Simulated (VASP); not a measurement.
Output of a VASP run:

### OSZICAR
```
...
DAV:   2    -0.119838141775E+03   -0.14792E-02   -0.16187E-02  3408   0.688E-01    0.536E-02
DAV:   3    -0.119838174224E+03   -0.32449E-04   -0.70070E-04  4112   0.133E-01    0.368E-02
DAV:   4    -0.119838170311E+03    0.39123E-05   -0.69132E-05  2960   0.503E-02
  13 F= -.11983817E+03 E0= -.11983745E+03  d E =-.209670E-01
       N       E                     dE             d eps       ncg     rms          rms(c)
DAV:   1    -0.119835562955E+03    0.26113E-02   -0.70747E-01  2872   0.486E+00    0.157E-01
DAV:   2    -0.119839691521E+03   -0.41286E-02   -0.45560E-02  3360   0.116E+00    0.119E-01
DAV:   3    -0.119839702500E+03   -0.10979E-04   -0.22601E-03  4048   0.251E-01    0.701E-02
DAV:   4    -0.119839719535E+03   -0.17035E-04   -0.40141E-04  3808   0.117E-01    0.461E-02
DAV:   5    -0.119839717153E+03    0.23821E-05   -0.48778E-04  3904   0.112E-01    0.252E-02
DAV:   6    -0.119839702518E+03    0.14635E-04   -0.10580E-04  2784   0.608E-02    0.798E-03
DAV:   7    -0.119839702557E+03   -0.38728E-07   -0.10164E-05  1840   0.234E-02
  14 F= -.11983970E+03 E0= -.11983906E+03  d E =-.153225E-02
       N       E                     dE             d eps       ncg     rms          rms(c)
DAV:   1    -0.119839701092E+03    0.14260E-05   -0.41714E-04  2944   0.117E-01    0.484E-03
DAV:   2    -0.119839703434E+03   -0.23420E-05   -0.26696E-05  2264   0.295E-02    0.358E-03
DAV:   3    -0.119839703646E+03   -0.21184E-06   -0.23952E-06  1704   0.115E-02    0.210E-03
DAV:   4    -0.119839703821E+03   -0.17459E-06   -0.96634E-07  1672   0.717E-03
  15 F= -.11983970E+03 E0= -.11983907E+03  d E =-.153351E-02
       N       E                     dE             d eps       ncg     rms          rms(c)
DAV:   1    -0.119839546300E+03    0.15735E-03   -0.10174E-01  2880   0.177E+00    0.511E-02
DAV:   2    -0.119840051027E+03   -0.50473E-03   -0.55535E-03  3064   0.403E-01    0.357E-02
DAV:   3    -0.119840047837E+03    0.31901E-05   -0.23521E-04  3824   0.817E-02    0.240E-02
DAV:   4    -0.119840046618E+03    0.12195E-05   -0.39579E-05  2552   0.350E-02
  16 F= -.11984005E+03 E0= -.11983941E+03  d E =-.342797E-03
       N       E                     dE             d eps       ncg     rms          rms(c)
DAV:   1    -0.119835920840E+03    0.41270E-02   -0.91248E-01  2880   0.529E+00    0.151E-01
DAV:   2    -0.119840490709E+03   -0.45699E-02   -0.50284E-02  3048   0.120E+00    0.112E-01
DAV:   3    -0.119840441181E+03    0.49528E-04   -0.21177E-03  3968   0.244E-01    0.775E-02
DAV:   4    -0.119840453670E+03   -0.12489E-04   -0.48857E-04  3752   0.116E-01    0.512E-02
DAV:   5    -0.119840429857E+03    0.23812E-04   -0.39312E-04  3576   0.102E-01    0.294E-02
DAV:   6    -0.119840427710E+03    0.21476E-05   -0.10823E-04  3280   0.566E-02    0.114E-02
DAV:   7    -0.119840426307E+03    0.14029E-05   -0.23179E-05  2056   0.261E-02
  17 F= -.11984043E+03 E0= -.11983976E+03  d E =-.722486E-03
       N       E                     dE             d eps       ncg     rms          rms(c)
DAV:   1    -0.119840235923E+03    0.19179E-03   -0.16558E-01  2792   0.175E+00    0.567E-02
DAV:   2    -0.119840588307E+03   -0.35238E-03   -0.39959E-03  3688   0.311E-01    0.465E-02
DAV:   3    -0.119840578071E+03    0.10236E-04   -0.19991E-04  3456   0.660E-02    0.345E-02
DAV:   4    -0.119840574865E+03    0.32066E-05   -0.34464E-05  2600   0.313E-02
  18 F= -.11984057E+03 E0= -.11983991E+03  d E =-.148558E-03
```

**OUTCAR**
```
------------------------ aborting loop because EDIFF is reached ----------------------------------------
  FORCE on cell =-STRESS in cart. coord.  units (eV):
  Direction    XX          YY          ZZ          XY          YZ          ZX
  --------------------------------------------------------------------------------------
  Total        4.8506917    -17.7243585     -1.0384090      0.0000000      0.0000000      0.0000000
  in kB       23.0055339    -84.0618937     -4.9248961      0.0000000      0.0000000      0.0000000
  external PRESSURE =     -21.9937520 kB  Pullay stress =       0.0000000 kB
  volume of cell :      337.82
      direct lattice vectors                 reciprocal lattice vectors
     3.124364766  0.000000000  0.000000000     0.320065061  0.000000000  0.000000000
     0.000000000  4.418518697  0.000000000     0.000000000  0.226320192  0.000000000
     0.000000000  0.000000000 24.470537587     0.000000000  0.000000000  0.040865469
 POSITION                                       TOTAL-FORCE (eV/Angst)
 -----------------------------------------------------------------------------------
      0.00000      0.00000      8.54255         0.000000      0.000000      0.003297
      1.56218      2.20926      9.67218         0.000000      0.000000     -0.001478
      0.00000      0.00000     11.56744         0.000000      0.000000      0.006225
      1.56218      2.20926     12.90310         0.000000      0.000000     -0.006225
      0.00000      0.00000     14.79836         0.000000      0.000000      0.001478
      1.56218      2.20926     15.92798         0.000000      0.000000     -0.003297
      1.56218      0.00000      9.92611         0.000000      0.000000      0.007246
      0.00000      2.20926      8.25248         0.000000      0.000000      0.002642
      1.56218      0.00000     13.10852         0.000000      0.000000      0.005457
      0.00000      2.20926     11.36202         0.000000      0.000000     -0.005457
      1.56218      0.00000     16.21806         0.000000      0.000000     -0.002642
      0.00000      2.20926     14.54443         0.000000      0.000000     -0.007246
 -----------------------------------------------------------------------------------
    total drift:                                0.000000      0.000000     -0.000000
  FREE ENERGIE OF THE ION-ELECTRON SYSTEM (eV)
  ---------------------------------------------------
  free  energy   TOTEN  =      -119.8405748647 eV

  energy  without entropy=     -119.8385776913  energy(sigma->0) =     -119.83990914

 reached required accuracy - stopping structural energy minimisation
```
(Selected blocks of OUTCAR.)

### POSCAR
```
NbN(110) slab
1
    3.1243647658     0.0000000000     0.0000000000
    0.0000000000     4.4185186974    -0.0000000000
   -0.0000000000    -0.0000000000    24.4705375874
Nb N
6 6
Direct
  0.0000000000   0.0000000000   0.3404020000
  0.5000000000   0.5000000000   0.4042410000
  0.0000000000   0.0000000000   0.4680800000
  0.5000000000   0.5000000000   0.5319200000
  0.0000000000   0.0000000000   0.5957590000
  0.5000000000   0.5000000000   0.6595980000
  0.5000000000   0.0000000000   0.4042410000
  0.0000000000   0.5000000000   0.3404020000
  0.5000000000   0.0000000000   0.5319200000
  0.0000000000   0.5000000000   0.4680800000
  0.5000000000   0.0000000000   0.6595980000
  0.0000000000   0.5000000000   0.5957590000
```

Reconstruct the remaining input files.

This is not unique; one that fits is the input of the run itself, PBE GGA, plane waves, VASP's PBE PAW potentials (set 64).

KPOINTS:
```
Automatic mesh
0
Gamma
9 6 1
0 0 0
```

INCAR:
```
SYSTEM  =  NbN(110) slab
PREC  =  Normal; ENCUT  =  450; LREAL  =  .FALSE.
LASPH  =  .TRUE.
EDIFF  =  1E-5; NELM  =  100; NELMIN  =  4
ALGO  =  Normal; LMAXMIX  =  4
ISMEAR  =  1; SIGMA  =  0.1
GGA  =  PE
IBRION  =  2; NSW  =  50; ISIF  =  2
EDIFFG  =  -0.03
LWAVE  =  .TRUE.; LCHARG  =  .FALSE.
DIPOL  =  0.5 0.5 0.5
LDIPOL  =  .TRUE.; IDIPOL  =  3
```

POTCAR, in this order: Nb_sv N (PBE.64 set). Program: vasp_std.

At this cut-off the stress carries a Pulay error, which pulls relaxed volumes low.

The cell is a thin slab with vacuum, built from NbN (rock salt, the cubic δ form, which competes with hexagonal ones): (110) face.
